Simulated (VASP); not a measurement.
Band gaps of HfO₂ (fluorite) from VASP (PAW), without and with spin-orbit coupling. Semilocal levels are at their own relaxed cell, hybrids and mBJ at PBE's; 0.00 means no gap at that level. Unless said otherwise, spin-orbit coupling is left out, though it shifts the bands of the heavy elements here.

The cell of the PBEsol run:

```
CELL_PARAMETERS angstrom
      0.00000     2.51046     2.51046
      2.51046     0.00000     2.51046
      2.51046     2.51046     0.00000
ATOMIC_POSITIONS crystal
  Hf 0.00000 0.00000 0.00000
  O  0.25000 0.25000 0.25000
  O  0.75000 0.75000 0.75000
```

```tsv
level	gap without SOC (eV)	gap with SOC (eV)	shift (eV)
PBEsol	3.75	[?]	[?]
```

Question: Fill in the missing entries.

Answer: 
- PBEsol, gap with SOC (eV): 3.73
- PBEsol, shift (eV): -0.02

Only levels that ran to the end are used. Left out are those held back, those with too coarse a band path, GW runs whose mesh misses a band edge, hybrids' fits of cells that aren't cubic and levels without matching references; a question may draw on a part of the rest.

The compound is HfO2 in the fluorite structure, the high-temperature cubic form, which is unstable at 0 K; the monoclinic form is the stable one. It was relaxed first. Symmetry was kept, so distortions that lower it aren't found.
